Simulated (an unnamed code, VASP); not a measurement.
# NaRuCl3 in two plane-wave programs, part 2 of 2

One calculation is typed for both programs; each brings its own data sets. How far apart do they land? The cell is generated by rule, not measured, and may not be a known phase. The cell is taken from a series of runs on this material, whose earlier steps may have relaxed, scaled, displaced or heated it; both programs get it as it stands.

VASP 6.6.1 and the unnamed code.

So far: The starting structure; the unnamed code: relaxation of cell and atoms, LDA; VASP: relaxation of cell and atoms, LDA.

## Step 3: VASP: relaxation of cell and atoms, LDA (continued)

Level of this step: VASP Kohn-Sham DFT of a periodic cell, LDA, VASP PAW LDA potentials, recommended, no spin polarisation; plane waves and PAW (Na_pv, Ru_pv, Cl); invented cell (VASP).

Numbers of over 12 decimals in the logs are rounded to 6 here.

Parts of OUTCAR (step 3):

```text
 ion  position               nearest neighbor table
   1  0.000  0.000  0.000-
   2  0.500  0.500  0.500-   3 2.68   4 2.68   5 2.68   3 2.68   4 2.68   5 2.68
   3  0.500  0.500  0.000-   2 2.68   2 2.68
   4  0.500  0.000  0.500-   2 2.68   2 2.68
   5  0.000  0.500  0.500-   2 2.68   2 2.68

----------------------------------------------------------------------------------------

  volume of cell :     154.4911

  direct lattice vectors                    reciprocal lattice vectors
     5.365800000  0.000000000  0.000000000     0.186365500  0.000000000  0.000000000
     0.000000000  5.365800000  0.000000000     0.000000000  0.186365500  0.000000000
     0.000000000  0.000000000  5.365800000     0.000000000  0.000000000  0.186365500

 Following reciprocal coordinates:
            Coordinates               Weight
  0.000000  0.000000  0.000000      1.000000
  0.250000  0.000000  0.000000      6.000000
  0.500000  0.000000  0.000000      3.000000
  0.250000  0.250000  0.000000     12.000000
  0.500000  0.250000  0.000000     12.000000
  0.500000  0.500000  0.000000      3.000000
  0.250000  0.250000  0.250000      8.000000
  0.500000  0.250000  0.250000     12.000000
  0.500000  0.500000  0.250000      6.000000
  0.500000  0.500000  0.500000      1.000000
   k-points           NKPTS =     10   k-points in BZ     NKDIM =     10   number of bands    NBANDS=     25
   number of dos      NEDOS =    301   number of ions     NIONS =      5
   total plane-waves  NPLWV = 110592
   dimension x,y,z NGX =    48 NGY =   48 NGZ =   48
   dimension x,y,z NGXF=    96 NGYF=   96 NGZF=   96
   ions per type =               1   1   3
   NGX,Y,Z   is equivalent  to a cutoff of  14.87, 14.87, 14.87 a.u.
   NGXF,Y,Z  is equivalent  to a cutoff of  29.74, 29.74, 29.74 a.u.
 SYSTEM =  NaRuCl3
[...]
23       4.5458      0.00000
     24       6.5443      0.00000
     25       9.3733      0.00000

 k-point     3 :       0.5000    0.0000    0.0000
  band No.  band energies     occupation
      1     -38.1577      2.00000
      2     -38.1542      2.00000
      3     -38.1542      2.00000
      4     -20.5129      2.00000
      5     -20.5108      2.00000
      6     -20.5108      2.00000
      7     -12.3593      2.00000
      8     -11.7236      2.00000
      9     -11.6548      2.00000
     10      -2.7587      2.00000
     11      -1.2380      2.00000
     12      -1.2380      2.00000
     13      -0.6087      2.00000
     14      -0.6087      2.00000
     15      -0.5237      2.00000
     16       0.3699      2.00000
     17       0.9348      2.00000
     18       0.9348      2.00000
     19       2.2308      2.00000
     20       3.3344      2.00000
     21       3.8832      1.98549
     22       3.8832      1.98549
     23       5.1331      0.00000
     24       8.1159      0.00000
     25       8.2690      0.00000

 k-point     4 :       0.2500    0.2500    0.0000
  band No.  band energies     occupation
      1     -38.1560      2.00000
      2     -38.1560      2.00000
      3     -38.1542      2.00000
      4     -20.5118      2.00000
      5     -20.5117      2.00000
      6     -20.5108      2.00000
      7     -12.3818      2.00000
      8     -11.6830      2.00000
      9     -11.6694      2.00000
     10      -2.3362      2.00000
     11      -1.9579      2.00000
     12      -1.3661      2.00000
     13      -1.0784      2.00000
     14      -0.1070      2.00000
     15       0.2472      2.00000
     16       0.2619      2.00000
     17       0.2817      2.00000
     18       1.0351      2.00000
     19       3.1480      2.00000
     20       3.2051      2.00000
     21       3.4478      2.00000
     22       3.8655      1.99397
     23       5.6230      0.00000
     24       7.2259      0.00000
     25      10.1719      0.00000

 k-point     5 :       0.5000    0.2500    0.0000
  band No.  band energies     occupation
      1     -38.1577      2.00000
      2     -38.1559      2.00000
      3     -38.1542      2.00000
      4     -20.5127      2.00000
      5     -20.5116      2.00000
      6     -20.5107      2.00000
      7     -12.2008      2.00000
      8     -11.7088      2.00000
      9     -11.6645      2.00000
     10      -2.8447      2.00000
     11      -1.9788      2.00000
     12      -1.6355      2.00000
     13      -1.1042      2.00000
     14      -0.5895      2.00000
     15      -0.0858      2.00000
     16       0.1534      2.00000
     17       0.2898      2.00000
     18       1.1701      2.00000
     19       3.1829      2.00000
     20       3.8866      1.98283
     21       3.9362      1.81227
     22       3.9634      1.42406
     23       6.4808      0.00000
     24       8.2954      0.00000
     25       9.0833      0.00000

------------------------ aborting loop because EDIFF is reached ----------------------------------------

  FORCE on cell =-STRESS in cart. coord.  units (eV):
  Direction    XX          YY          ZZ          XY          YZ          ZX
  --------------------------------------------------------------------------------------
  augment    73.44311    73.44311    73.44311    -0.00000     0.00000     0.00000
  -------------------------------------------------------------------------------------
  Total       -0.0204972     -0.0204972     -0.0204972      0.0000000      0.0000000      0.0000000
  in kB       -0.3138795     -0.3138795     -0.3138795      0.0000000      0.0000000      0.0000000
  external PRESSURE =      -0.3138795 kB  Pullay stress =       0.0000000 kB

 VOLUME and BASIS-vectors are now :
 -----------------------------------------------------------------------------
  energy-cutoff  :      600.00
  volume of cell :      104.63
      direct lattice vectors                 reciprocal lattice vectors
     4.712091580 -0.000000000 -0.000000000     0.212219984  0.000000000  0.000000000
    -0.000000000  4.712091580 -0.000000000     0.000000000  0.212219984 -0.000000000
    -0.000000000  0.000000000  4.712091580     0.000000000  0.000000000  0.212219984

 POSITION                                       TOTAL-FORCE (eV/Angst)
 -----------------------------------------------------------------------------------
      4.71209     -0.00000      4.71209        -0.000000      0.000000      0.000000
      2.35605      2.35605      2.35605         0.000000      0.000000      0.000000
      2.35605      2.35605      4.71209         0.000000     -0.000000      0.000000
      2.35605     -0.00000      2.35605        -0.000000     -0.000000      0.000000
      4.71209      2.35605      2.35605        -0.000000     -0.000000      0.000000
 -----------------------------------------------------------------------------------
    total drift:                                0.000000     -0.000000     -0.000000

  FREE ENERGIE OF THE ION-ELECTRON SYSTEM (eV)
  ---------------------------------------------------
  free  energy   TOTEN  =       -22.2972696240 eV

  energy  without entropy=      -22.2790240257  energy(sigma->0) =      -22.28814682

 reached required accuracy - stopping structural energy minimisation

[... 5 further parts left out ...]
```

This run has no spin polarisation, so a moment on Ru, if there is one, isn't seen.

## Step 4: Side by side

Known differences besides the potentials themselves: the two LDA forms differ slightly; the data sets hold 46 valence electrons in the unnamed code (on its default PAW (the set named soft_2) files) and 42 in VASP; the cutoff is 420 eV in the unnamed code and 600 eV in VASP; VASP's log shows a relativistic correction to its local exchange, the unnamed code's none; the unnamed code adds a Pulay correction to the stress that steers its cell, VASP none. Total energies have different zeros and are not compared.

The two programs side by side:

```
                                         quantity  unnamed   VASP  difference
                                      volume (Å³)  104.41  104.63     -0.21 %
edge a after relaxation, in the typed setting (Å)   4.709   4.712     -0.07 %
```

## Step 5: What came out

```json
{
  "difference in volume (relaxation of cell and atoms, LDA)": "-0.21 %"
}
```

**Reading.** The difference in volume is -0.21 % (relaxation of cell and atoms, LDA), within the 1.2 % picked in this series as the mark of a large difference, as far as the stopping tolerances let one tell. The data sets hold unlike numbers of valence electrons (46 in the unnamed code and 42 in VASP), so part of the differences may come from the potentials. How closely two codes agree says nothing of how well the functional describes the real material.

What the underlying runs cost (cell relaxation, LDA, NaRuCl3, 5 atoms, k-mesh 4×4×4), on shared hosts:

| program | cutoff | hardware | wall time |
| --- | --- | --- | --- |
| VASP | 600 eV | 1 MPI rank of an x86-64 processor (model not recorded) | not given |
| unnamed code | 420 eV | 4 threads of Arm Neoverse V1 | 9.3 s |

[Lines on the potential files, build, host, timing and source positions are cut from VASP's logs without a mark.]

[Logs are printed without paths, hosts, clocks, repeated set-up lines and the standing remarks that a program may print on its own settings, such as how far it seeks lower states.]

[Hosts, paths, dates, database ids (printed as entryN), source tags and the programs' standing remarks are cut or masked in the printed files.]

[VASP runs that did not converge can be left out without a line of their own.]
